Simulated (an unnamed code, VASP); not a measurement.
# Cross-check of TiO2 between VASP and the unnamed code

Aim: how closely do two programs agree when they are given the same cell, functional and k mesh? The structure shown is the end of the unnamed-code relaxation below.

Calculated with the unnamed code; plane waves, with VASP 6.6.1 beside it; PBE.

### 1. The starting structure

The cell holds 3 atoms: 1 Ti and 2 O. Its edges and angles: a = 2.882 Å, b = 2.903 Å, c = 28.700 Å, α = 90.0°, β = 90.0°, γ = 119.8°. Vacuum lies along c.

### 2. The unnamed code: relaxation, PBE

The unnamed code runs on its PAW soft_1 files.

This run makes the geometry at which the two programs are then compared.

input.yaml reads:

```yaml
crystal:
  lattice:
    - [2.8816503617, 0.0, 0.0]
    - [-1.4408251808, 2.5205382422, 0.0]
    - [0.0, 0.0, 28.7]
  atoms:
    - { symbol: Ti, position: [0.3333333333, 0.6666666667, 0.3484320557] }
    - { symbol: O, position: [0.6666666667, 0.3333333333, 0.3876806237] }
    - { symbol: O, position: [0.6666666667, 0.3333333333, 0.3091834878] }
  periodic: [true, true, false]
kpoints:
  mp_grid: { grid: [12, 12, 1] }
hamiltonian:
  xc: pbe
  pseudopotentials: { kind: paw, paw: { folder: soft_1 } }
scf:
  occupations: { method: gaussian, width: 0.02 }
output:
  forces: true
  stress: true
  eigenvalues: true
relax:
  adjacent_minimum: "off"
  f_tol: 0.001
  max_steps: 60
```

Run with:

```sh
$ dft run input.yaml --threads 4 --pin off --max-ram 16384MiB --backend cpu --events-out ev --progress --plain --runs-dir out
```

Numbers of over 12 decimals in the logs are rounded to 6 here.

The program printed:

```text
Warning: output.stress: scf.convergence.dr2_threshold = 1e-9 eV (the default of a walk held to its f_tol) is looser than the 3e-10 eV advised for a printed stress (1e-10 eV for each atom of the cell: 3). What an SCF threshold leaves in a stress goes as its square root, and in the free energy as the threshold itself, and one threshold admits the most on a small cell: [figures from the program's tests cut] Every solve  [...]
Engine: dft, aarch64-unknown-linux-gnu
Pseudopotentials: kind: paw
Pseudopotential: Ti, paw, valence charge 12, recommended cutoff 420 eV (normal), soft_1/Ti.paw
Pseudopotential: O, paw, valence charge 6, recommended cutoff 420 eV (normal), soft_1/O.paw
Functional definition: PBE
  parameter kappa = 0.804
  parameter beta = 0.066725
  exchange = pbe_x(kappa = kappa, mu = beta*pi^2/3)
  correlation = pbe_c(beta = beta)
Crystal: 3 atoms, lattice volume = 208.457 Å³
Basis set: ecut = 420 eV, 4071 PW (Γ), exchange–correlation on 40×40×384 points (8 copies of the dense FFT grid, shifted against one another)
Bands: 16, of which v1, the nominal top of the filled ones, is band 12 counted from 1 (11 counted from 0)
Symmetry: 4 space group operations
Space group: Amm2 (ITA 38), of the structure as read, at distance tolerance 5.9e-5 Å
k-points: 43 of 144 (time reversal used)
Non-local potential: Ti, projectors of the file, l = 0: 3, l = 1: 2, l = 2: 3, l = 3: 1
Non-local potential: O, projectors of the file, l = 0: 2, l = 1: 2, l = 2: 1
PAW form: soft (Blöchl's): semilocal exchange-correlation on the pseudo side does not see the compensation charge
PAW one-centre angular grid: Ti, 590 points (default); XC on 64 Gauss nodes
PAW one-centre angular grid: O, 110 points (default); XC on 64 Gauss nodes
Initial density: superposition of atomic densities (neutral atoms: chi_scale 0, normalization atom)
Initial wavefunctions: pseudopotential atomic-orbital guess
Functional: x = pbe(κ = 0.804, μ = 0.219515), c = pbe(β = 0.066725)
SCF iter   1: F=—  HF=-3641.161047 eV  |F-HF|=—  |Δ(HF+E_count)|=         —  Δρ=9.13e-2  dr2=1.97e1  ethr=3.10e-3  ⟨swp⟩=12.7  Hψ=5808  notcnv=0
preconditioner: auto → none  [insulator: Δε(μ)=4.602 eV  Ē_g=12.620 eV  σ=0.020 eV  W_gap=1.00  n_scr=16 (ndim 8)  ℏωp=10.3 eV  f_vac=0.796  D(μ)=0.00/eV (n_scr^D=0)  ε∞_Penn≈1.7]
SCF iter   2: F=—  HF=-3653.395579 eV  |F-HF|=—  |Δ(HF+E_count)|=    1.22e1  Δρ=2.84e-1  dr2=2.19e2  ethr=3.10e-3  ⟨swp⟩=6.5  Hψ=3173  notcnv=0  recentre
preconditioner: auto → LDOS  [insulator: Δε(μ)=0.064 eV  Ē_g=7.895 eV  σ=0.020 eV  W_gap=0.60  n_scr=16 (ndim 8)  ℏωp=10.3 eV  f_vac=0.809  D(μ)=3.53/eV (n_scr^D=14)  ε∞_Penn≈2.7  β→1.0]
SCF iter   3: F=—  HF=-3638.534637 eV  |F-HF|=—  |Δ(HF+E_count)|=    1.49e1  Δρ=5.66e-2  dr2=8.18e0  ethr=3.10e-3  ⟨swp⟩=5.5  Hψ=2747  notcnv=0  defer=10
SCF iter   4: F=—  HF=-3637.081779 eV  |F-HF|=—  |Δ(HF+E_count)|=    1.45e0  Δρ=1.61e-2  dr2=7.33e-1  ethr=3.10e-3  ⟨swp⟩=4.1  Hψ=2177  notcnv=0
SCF iter   5: F=—  HF=-3636.977178 eV  |F-HF|=—  |Δ(HF+E_count)|=   1.05e-1  Δρ=6.49e-3  dr2=1.08e-1  ethr=3.05e-3  ⟨swp⟩=2.5  Hψ=1110  notcnv=0
SCF iter   6: F=—  HF=-3636.964881 eV  |F-HF|=—  |Δ(HF+E_count)|=   1.23e-2  Δρ=1.50e-3  dr2=6.84e-3  ethr=4.50e-4  ⟨swp⟩=3.5  Hψ=1598  notcnv=0
SCF iter   7: F=—  HF=-3636.964070 eV  |F-HF|=—  |Δ(HF+E_count)|=   8.12e-4  Δρ=2.91e-4  dr2=2.62e-4  ethr=2.85e-5  ⟨swp⟩=3.2  Hψ=1532  notcnv=0  defer=1
SCF iter   8: F=—  HF=-3636.964059 eV  |F-HF|=—  |Δ(HF+E_count)|=   1.11e-5  Δρ=9.55e-5  dr2=1.76e-5  ethr=1.09e-6  ⟨swp⟩=3.1  Hψ=1344  notcnv=0  defer=1
SCF iter   9: F=—  HF=-3636.964159 eV  |F-HF|=—  |Δ(HF+E_count)|=   1.00e-4  Δρ=4.04e-5  dr2=4.11e-6  ethr=7.33e-8  ⟨swp⟩=2.8  Hψ=1272  notcnv=0
iter 10 did not close the SCF: its close was put off until two iterations running show no level that it waits for move by more than its bar (scf_convergence_deferred on its scf_iter line)
SCF iter  10: F=-3636.964158 eV  HF=-3636.964158 eV  |F-HF|=3.35e-8  |Δ(HF+E_count)|=   5.30e-7  Δρ=4.38e-6  dr2=4.14e-8  ethr=4.17e-10  ⟨swp⟩=9.8  Hψ=5314  notcnv=0
iter 11 did not close the SCF: its close was put off until two iterations running show no level that it waits for move by more than its bar (scf_convergence_deferred on its scf_iter line)
SCF iter  11: F=-3636.964158 eV  HF=-3636.964158 eV  |F-HF|=4.52e-10  |Δ(HF+E_count)|=   4.98e-9  Δρ=6.17e-7  dr2=4.94e-10  ethr=1.73e-10  ⟨swp⟩=3.5  Hψ=2801  notcnv=0
SCF iter  12: F=-3636.964158 eV  HF=-3636.964158 eV  |F-HF|=5.50e-11  |Δ(HF+E_count)|=  7.17e-10  Δρ=1.43e-7  dr2=3.05e-11  ethr=2.06e-12  ⟨swp⟩=2.9  Hψ=2625  notcnv=0
SCF 1 converged in 12 iterations: F = -3636.964158 eV  dr2 = 3.05e-11
  greatest PAW one-centre occupation: 0.999 electrons in one spin orbital (limit 2), on the Ti atom at site 0 (counted from 0), in its partial waves of l = 0
relax step   1: F+E_penalty+E_count = -3636.96415823 eV  Δ(F+E_penalty+E_count) = +0.000e0 eV  max|allowed force component| = 5.527e-2 eV/Å  Δτ_max = 0.0000 Å  (12 SCF iters, dr2 threshold 1.00e-7 eV, accepted)
[...]
relax step   2: F+E_penalty+E_count = -3636.96426082 eV  Δ(F+E_penalty+E_count) = -1.026e-4 eV  max|allowed force component| = 7.232e-3 eV/Å  Δτ_max = 0.0020 Å  (5 SCF iters, dr2 threshold 1.91e-7 eV, accepted)
[...]
relax step   3: F+E_penalty+E_count = -3636.96426217 eV  Δ(F+E_penalty+E_count) = -1.347e-6 eV  max|allowed force component| = 5.744e-3 eV/Å  Δτ_max = 0.0001 Å  (5 SCF iters, dr2 threshold 3.27e-9 eV, accepted)
[...]
relax step   4: F+E_penalty+E_count = -3636.96426366 eV  Δ(F+E_penalty+E_count) = -1.492e-6 eV  max|allowed force component| = 5.678e-5 eV/Å  Δτ_max = 0.0003 Å  (6 SCF iters, dr2 threshold 2.06e-9 eV, accepted)
[...]
relax step   5: F+E_penalty+E_count = -3636.96426366 eV  Δ(F+E_penalty+E_count) = +2.983e-10 eV  max|allowed force component| = 6.453e-5 eV/Å  Δτ_max = 0.0000 Å  (2 SCF iters, accepted)
SCF converged after 2 iterations
Free energy (F): -3636.964264 eV
Harris-Foulkes:  -3636.964264 eV  (|F-HF|=1.02e-10)
Internal energy: -3636.964264 eV  (E = F + TS)
E sigma→0 (E₀):  -3636.964264 eV
Fermi energy:    -7.911044 eV
--- Per-component energies (eV) ---
  E_band       = -612.339422
  E_kinetic    = 614.406397
  E_local      = -45457.559343  (includes V_loc(G=0)·N_el)
  E_nonlocal   = 162.285177
  E_hartree    = 22326.464830
  E_xc         = -259.617107
  E_vxc        = -328.473399  (∫ρ·V_xc dr)
  E_paw        = -1364.564008  (= ΣΔE_a)
  E_vpaw       = -255.928273  (= ΣTr[D̂ρ^β])
  E_aug_tail   = 0.001437  (compensation charges beyond the density's cutoff)
  E_ewald      = 20341.618354
  E_smearing   = -0.000000  (= −TS)
  E_closure    = 0.000000  (closes the sum)
  Σ components = -3636.964264   (vs F -3636.964264, Δ=0.00e0)
--- Forces (eV/Å), atoms counted from 1 ---
  atom   1  Ti     0.00000000     0.00004596     0.00000000
  atom   2  O     -0.00000000    -0.00002190    -0.00006453
  atom   3  O     -0.00000000    -0.00002190     0.00006453
  max |Σ_I F_I| component: 2.15e-6 eV/Å
--- 2D stress c σ (N/m, compression-positive) ---
       -0.733741      -0.000000       0.000000
       -0.000000      -1.682701       0.000000
        0.000000       0.000000       0.000000
  P = ½ c Tr σ = -1.2082 N/m
--- Band table (eV; the first three rows and the last of 43) ---
  k-point 0: bands = [... 8 lower, -11.3914, -10.0988, -10.0917, -8.7217, -5.3959, -4.3968, -4.3374, -4.3347]
  k-point 1: bands = [... 8 lower, -11.3086, -10.2632, -10.1916, -8.6400, -5.6232, -4.4502, -4.3128, -4.2542]
  k-point 2: bands = [... 8 lower, -11.0796, -10.6300, -10.4452, -8.5398, -6.1423, -4.4770, -4.4009, -4.1301]
  k-point 42: bands = [... 8 lower, -11.5198, -10.7512, -10.5243, -8.6965, -7.3253, -5.0296, -3.9745, -3.9233]
--- Relaxed structure (5 steps of the walk, 5 accepted, 0 SCFs on fresh bases) ---
  F+E_penalty+E_count = -3636.96426366 eV   max|allowed force component| = 6.453e-5 eV/Å
  cell:  # Å, volume = 208.4570 Å³
    - [2.8816503617, -2.858178570090919e-11, 0.0]
    - [-1.440825180825, 2.520538, 0.0]
    - [0.0, 0.0, 28.7]
  atoms:
    - { symbol: Ti, position: [0.333223, 0.666446, 0.348432] }
    - { symbol: O, position: [0.666722, 0.333444, 0.387617] }
    - { symbol: O, position: [0.666722, 0.333444, 0.309247] }
```

Wall time 33 s (4 threads of Arm Neoverse N1, shared host); peak memory 0.53 GiB.

### 3. VASP: single point, PBE, pair 1

The same cell, functional, mesh and smearing now go to VASP, with its own data sets.

Lines of VASP's logs that name or quote its potential files are left out.

INCAR reads:

```
SYSTEM = TiO2
PREC = Accurate
ENCUT = 520
EDIFF = 1E-06
NELM = 120
ISMEAR = 0
SIGMA = 0.02
LREAL = .FALSE.
ALGO = Normal
GGA = PE
NBANDS = 18
LASPH = .TRUE.
LORBIT = 11
LWAVE = .FALSE.
LCHARG = .FALSE.
ISIF = 2
LDIPOL = .TRUE.
IDIPOL = 3
DIPOL = 0.5 0.5 0.348
LVHAR = .TRUE.
GGA_COMPAT = .FALSE.
EFERMI = MIDGAP
NELMDL = -8
KPAR = 2
```

POSCAR reads:

```
TiO2
1.0
    2.8816503617      0.0000000000      0.0000000000
   -1.4408251808      2.5205382422      0.0000000000
    0.0000000000      0.0000000000     28.7000000000
Ti O
1 2
Direct
    0.3332228789      0.6664457577      0.3484320557
    0.6667218940      0.3334437878      0.3876168827
    0.6667218940      0.3334437878      0.3092472287
```

KPOINTS reads:

```
Automatic mesh
0
Gamma
12 12 1
0 0 0
```

PAW data sets: Ti_sv and O (PBE family, release 64).

Run with:

```sh
$ mpirun -np 2 vasp_std
```

The program printed:

```text
[banner, memory and clock lines left out]
running    2 mpi-ranks, on    1 nodes
 distrk:  each k-point on    1 cores,    2 groups
 distr:  one band on    1 cores,    1 groups

 POSCAR found type information on POSCAR TiO
 POSCAR found :  2 types and       3 ions
 LDA part: xc-table for (Slater+PW92), standard interpolation
 POSCAR, INCAR and KPOINTS ok, starting setup
 FFT: planning ... GRIDC
 FFT: planning ... GRID_SOFT
 FFT: planning ... GRID
 WAVECAR not read
 entering main loop
       N       E                     dE             d eps       ncg     rms          rms(c)
DAV:   1     0.226733439720E+03    0.22673E+03   -0.11846E+04  1892   0.107E+03
DAV:   2     0.203253333294E+01   -0.22470E+03   -0.21692E+03  2116   0.298E+02
DAV:   3    -0.320636214120E+02   -0.34096E+02   -0.33969E+02  2406   0.119E+02
DAV:   4    -0.333584304559E+02   -0.12948E+01   -0.12927E+01  2180   0.218E+01
DAV:   5    -0.334344050689E+02   -0.75975E-01   -0.75954E-01  2306   0.406E+00
DAV:   6    -0.334360930892E+02   -0.16880E-02   -0.16880E-02  2116   0.591E-01
DAV:   7    -0.334361291782E+02   -0.36089E-04   -0.36089E-04  2390   0.854E-02
DAV:   8    -0.334361295690E+02   -0.39081E-06   -0.39078E-06  2078   0.906E-03    0.210E+01
DAV:   9    -0.275239551713E+02    0.59122E+01   -0.66078E+01  1942   0.797E+01    0.190E+01
DAV:  10    -0.265374926883E+02    0.98646E+00   -0.47923E+01  1884   0.585E+01    0.980E+00
DAV:  11    -0.251720843455E+02    0.13654E+01   -0.35028E+00  1820   0.218E+01    0.249E+00
DAV:  12    -0.251343505043E+02    0.37734E-01   -0.48931E-01  2192   0.561E+00    0.137E+00
DAV:  13    -0.251457232627E+02   -0.11373E-01   -0.64570E-02  1888   0.229E+00    0.725E-01
DAV:  14    -0.251380020284E+02    0.77212E-02   -0.20576E-02  1744   0.149E+00    0.281E-01
[...]
DAV:  20    -0.251374568887E+02   -0.22472E-04   -0.35986E-05  1824   0.609E-02    0.567E-03
DAV:  21    -0.251374917598E+02   -0.34871E-04   -0.59848E-06  1732   0.232E-02    0.236E-03
DAV:  22    -0.251375188415E+02   -0.27082E-04   -0.10194E-06  1320   0.724E-03    0.113E-03
DAV:  23    -0.251375276168E+02   -0.87754E-05   -0.87275E-07  1232   0.823E-03    0.318E-03
DAV:  24    -0.251375391868E+02   -0.11570E-04   -0.27410E-06  1424   0.155E-02    0.217E-03
DAV:  25    -0.251375411629E+02   -0.19761E-05   -0.14873E-07  1062   0.364E-03    0.112E-03
DAV:  26    -0.251375426030E+02   -0.14401E-05   -0.13262E-07  1074   0.307E-03    0.144E-04
DAV:  27    -0.251375435036E+02   -0.90060E-06   -0.65602E-08  1072   0.162E-03
   1 F= -.25137544E+02 E0= -.25137544E+02  d E =0.000000E+00
```

OUTCAR, selected parts (step 3):

```text
ion  position               nearest neighbor table
   1  0.333  0.666  0.348-   2 2.01   3 2.01   2 2.01   3 2.01   2 2.02   3 2.02
   2  0.667  0.333  0.388-   1 2.01   1 2.01   1 2.02
   3  0.667  0.333  0.309-   1 2.01   1 2.01   1 2.02

  LATTYP: Found a base centered orthorhombic cell.
 ALAT       =     2.8816503617
 B/A-ratio  =     1.7493713156
 C/A-ratio  =     9.9595705230

 Subroutine GETGRP returns: Found  4 space group operations
 (whereof  2 operations were pure point group operations)

The static configuration has the point symmetry C_1h.
 The point group associated with its full space group is C_2v.

 Found     43 irreducible k-points:

   k-points           NKPTS =     43   k-points in BZ     NKDIM =     43   number of bands    NBANDS=     18

   dimension x,y,z NGX =    24 NGY =   24 NGZ =  216
   dimension x,y,z NGXF=    48 NGYF=   48 NGZF=  432

   ENCUT  =  520.0 eV  38.22 Ry    6.18 a.u.   5.36  5.40 53.36*2*pi/ulx,y,z

   NELECT =      24.0000    total number of electrons

 k-points in reciprocal lattice and weights: Automatic mesh
   0.00000000  0.00000000  0.00000000       0.007
   0.08333333 -0.00000000  0.00000000       0.028
   0.16666667  0.00000000  0.00000000       0.028
   0.25000000  0.00000000  0.00000000       0.028
   0.33333333  0.00000000  0.00000000       0.028
   0.41666667  0.00000000  0.00000000       0.028
   0.50000000  0.00000000  0.00000000       0.014
   0.00000000  0.08333333  0.00000000       0.014
   0.08333333  0.08333333  0.00000000       0.028
[...]
0.16666667  0.41666667  0.00000000       0.014
   0.00000000  0.50000000  0.00000000       0.007

 dipolmoment           0.000000      0.000000      0.000003 electrons x Angstroem

 average (electrostatic) potential at core
       1 -87.4185       2 -80.6126       3 -80.6126

 E-fermi :  -5.9536

 k-point     1 :       0.0000    0.0000    0.0000
  band No.  band energies     occupation
    ...
      8      -9.5134      2.00000
      9      -9.4321      2.00000
     10      -8.1426      2.00000
     11      -8.1356      2.00000
     12      -6.7575      2.00000
     13      -3.4487      0.00000
     14      -2.4593      0.00000
     15      -2.3998      0.00000
     16      -2.3924      0.00000
     17      -2.3368      0.00000
    ...

 k-point     2 :       0.0833   -0.0000    0.0000
  band No.  band energies     occupation
    ...
      8      -9.6125      2.00000
      9      -9.4034      2.00000
     10      -8.3026      2.00000
     11      -8.2446      2.00000
     12      -6.6735      2.00000
     13      -3.6729      0.00000
     14      -2.4791      0.00000
     15      -2.4164      0.00000
     16      -2.3162      0.00000
     17      -2.2693      0.00000
    ...

 k-point     3 :       0.1667    0.0000    0.0000
  band No.  band energies     occupation
    ...
      8      -9.8955      2.00000
      9      -9.1735      2.00000
     10      -8.6692      2.00000
     11      -8.5103      2.00000
     12      -6.5685      2.00000
     13      -4.1910      0.00000
     14      -2.5167      0.00000
     15      -2.5005      0.00000
     16      -2.1520      0.00000
     17      -2.0013      0.00000
    ...

  Total       -0.1527833     -0.5850292      0.1051243     -0.0000000      0.0000000      0.0000000
  in kB       -1.1742756     -4.4964693      0.8079738     -0.0000000      0.0000000      0.0000000
  external PRESSURE =      -1.6209237 kB  Pullay stress =       0.0000000 kB

  energy-cutoff  :      520.00
  volume of cell :      208.46
      direct lattice vectors                 reciprocal lattice vectors
     2.881650362  0.000000000  0.000000000     0.347023363  0.198370329  0.000000000
    -1.440825181  2.520538242  0.000000000     0.000000000  0.396740658  0.000000000
     0.000000000  0.000000000 28.700000000     0.000000000  0.000000000  0.034843206

 POSITION                                       TOTAL-FORCE (eV/Angst)
 -----------------------------------------------------------------------------------
      0.00000      1.67980     10.00000         0.000000      0.004774      0.000000
      1.44083      0.84046     11.12460        -0.000000     -0.002387      0.070385
      1.44083      0.84046      8.87540        -0.000000     -0.002387     -0.070385
 -----------------------------------------------------------------------------------
    total drift:                               -0.000000      0.000025      0.000065

  FREE ENERGIE OF THE ION-ELECTRON SYSTEM (eV)
  ---------------------------------------------------
  free  energy   TOTEN  =       -25.1375435036 eV

  energy  without entropy=      -25.1375435036  energy(sigma->0) =      -25.13754350

 vacuum level on the upper side and lower side of the slab         1.981         1.981

 total charge
# of ion       s       p       d       tot
------------------------------------------
    1        2.209   6.253   1.828  10.291
    2        1.583   3.404   0.000   4.987
    3        1.583   3.404   0.000   4.987
--------------------------------------------------
tot          5.375  13.061   1.828  20.265

[... 3 further parts left out ...]
```

This run has no spin polarisation, so a moment on Ti, if there is one, isn't seen.

### 4. Side by side

Known differences besides the potentials themselves: the unnamed code cuts the interaction across the vacuum, VASP repeats the sheet with a dipole correction (LDIPOL); the cutoff is 420 eV in the unnamed code and 520 eV in VASP. Total energies have different zeros and are not compared.

The two programs side by side:

```tsv
quantity	unnamed code	VASP	difference
gap on the k mesh (eV)	1.172	1.149	+0.022
```

Forces (eV/Å; atoms numbered as in POSCAR):

```tsv
atom	unnamed code x, y, z	VASP x, y, z
Ti1	0.000, 0.000, 0.000	0.000, 0.005, 0.000
O2	0.000, 0.000, 0.000	0.000, -0.002, 0.070
O3	0.000, 0.000, 0.000	0.000, -0.002, -0.070
```

The forces differ by 33 meV/Å r.m.s., where the r.m.s. force is 0.000 eV/Å in the unnamed code and 0.033 eV/Å in VASP: the atoms lie near their places of rest in the unnamed code, so a percentage would say little (all taken over all components). A gap on the mesh is an upper bound, since the band edges may lie between its points. Where the cell holds vacuum, a pressure given here is an average over it and none of the material.

### 5. The unnamed code: relaxation, PBE

This run makes the geometry at which the two programs are then compared.

The structure compared here is the end of the unnamed-code relaxation.

input.yaml, the sections that differ from step 2:

```yaml
crystal:
  lattice:
    - [2.9392833689, 0.0, 0.0]
    - [-1.4696416844, 2.495582418, 0.0]
    - [0.0, 0.0, 28.7]
  atoms:
    - { symbol: Ti, position: [0.3334066448, 0.6668132895, 0.3484320557] }
    - { symbol: O, position: [0.6666300109, 0.3332600219, 0.3876167853] }
    - { symbol: O, position: [0.6666300109, 0.3332600219, 0.3092473261] }
  periodic: [true, true, false]
# kpoints, hamiltonian, scf, output, relax: as in step 2
```

Run with:

```sh
$ dft run input.yaml --threads 4 --pin off --max-ram 16384MiB --backend cpu --events-out ev --progress --plain --runs-dir out
```

The program printed:

```text
[...]
Crystal: 3 atoms, lattice volume = 210.521 Å³
Basis set: ecut = 420 eV, 4083 PW (Γ), exchange–correlation on 40×40×384 points (8 copies of the dense FFT grid, shifted against one another)
Bands: 16, of which v1, the nominal top of the filled ones, is band 12 counted from 1 (11 counted from 0)
Symmetry: 4 space group operations
[...]
F+E_penalty+E_count = -3636.95324032 eV   max|allowed force component| = 7.720e-5 eV/Å
  cell:  # Å, volume = 210.5209 Å³
    - [2.9392833689, -2.944487377225154e-11, 0.0]
    - [-1.469641684425, 2.495582, 0.0]
    - [0.0, 0.0, 28.7]
  atoms:
    - { symbol: Ti, position: [0.333572, 0.667144, 0.3484320557] }
    - { symbol: O, position: [0.666547, 0.333095, 0.387558] }
    - { symbol: O, position: [0.666547, 0.333095, 0.309306] }
[key lines of the parts left out:]
SCF converged after 2 iterations
Free energy (F): -3636.953240 eV
Fermi energy:    -7.887453 eV
P = ½ c Tr σ = -2.3501 N/m
```

The job ended after 34 s (4 threads of Arm Neoverse N1, shared host; peak memory 0.53 GiB).

(Part 1 of 2 ends here.)

[Lines on the potential files, build, host, timing and source positions are cut from VASP's logs without a mark.]

[Logs are printed without paths, hosts, clocks, repeated set-up lines and the standing remarks that a program may print on its own settings, such as how far it seeks lower states.]

[Hosts, paths, dates, database ids (printed as entryN), source tags and the programs' standing remarks are cut or masked in the printed files.]

[VASP runs that did not converge can be left out without a line of their own.]
